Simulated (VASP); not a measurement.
# Find the fault: SiI₂F₂, dipole of a molecule

SiI₂F₂, molecule in box, 5 atoms in the cell. PBE; PAW potentials F, Si, I (PBE set).

The run ends normally, but its results are wrong: dipole moment 244.433 in place of 1.352 D; forces off by up to 88.709 eV/Å; HOMO under the vacuum level 8.087 in place of 7.006 eV.

The input:

INCAR:
```
SYSTEM = SiI2F2
PREC = Accurate ; ENCUT = 525
EDIFF = 1E-6 ; ISMEAR = 0
SIGMA = 0.01 ; LREAL = .FALSE.
LASPH = .TRUE. ; ALGO = Normal
NELM = 120 ; LWAVE = .FALSE.
LCHARG = .FALSE. ; GGA = PE
ISYM = 0 ; IDIPOL = 4
DIPOL = 0.0 0.0 0.0 ; LDIPOL = .TRUE.
LVHAR = .TRUE.
```

KPOINTS:
```
Automatic mesh
0
Gamma
  1 1 1
  0 0 0
```

POSCAR:
```
SiI2F2
1.0
   13.2500000000      0.0000000000      0.0000000000
    0.0000000000     13.2500000000      0.0000000000
    0.0000000000      0.0000000000     13.2500000000
F Si I
2 1 2
Direct
    0.6127119009      0.3775236932      0.4935565773
    0.4767498543      0.4463004315      0.6133562517
    0.5175119513      0.4518471976      0.4996319450
    0.3872880991      0.3912480304      0.3866437483
    0.5729249012      0.6224763068      0.4645396251
```

Commands:
```
cat potpaw_PBE.64/F/POTCAR potpaw_PBE.64/Si/POTCAR potpaw_PBE.64/I/POTCAR > POTCAR
mpirun -np 4 vasp_gam > vasp.out
```

## Answer

Cause: centre for the dipole at the corner of the box. DIPOL names the molecule's centre. The potential step of the correction lies half a cell from there, and here it cuts through the molecule.

Changes that mend it:
```
- DIPOL = 0.0 0.0 0.0
+ DIPOL = 0.5 0.5 0.5
```

The working inputs serve as the yardstick here. Their own meshes and cutoffs needn't be converged.

Run times: 3 timed runs behind this (inputs of 5 atoms) took 35 s to 16 min of wall time each, on 4 MPI ranks of AMD EPYC 9R45 (Zen 5). Among them: PBE relaxation, 16 min. The hosts were shared, so the times are rough.
